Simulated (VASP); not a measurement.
Here is the system:

```xyz
2
Lattice="0.0000 2.8662 2.7448 2.7466 0.0000 2.7448 2.7466 2.8662 0.0000" Properties=species:S:1:pos:R:3 pbc="T T T"
Ge     0.0000     0.0000     0.0000
Ge     1.4093     1.4331     1.3724
```

All values below come from PBE GGA, VASP's PBE PAW potentials (set 64) (plane waves; VASP). Settings: 400 eV cut-off, 7×7×7 Γ-centred mesh, Gaussian smearing of 0.050 eV, potentials Ge_d.

**Question.** Give the force on each atom (eV/Å).

**Answer.** 
```tsv
atom	Fx	Fy	Fz
Ge1	0.456	0.000	0.000
Ge2	-0.456	0.000	0.000
```

**Question.** Give the stress tensor in GPa (positive for a compressed cell).

**Answer.** 
```
 8.13   0.00   0.00
 0.00   4.74  -1.47
 0.00  -1.47   8.22
```
The pressure is its mean diagonal, 7.03 GPa.

The compound is Ge in the diamond structure. The cell was not relaxed at this level, atoms are displaced from their ideal sites.
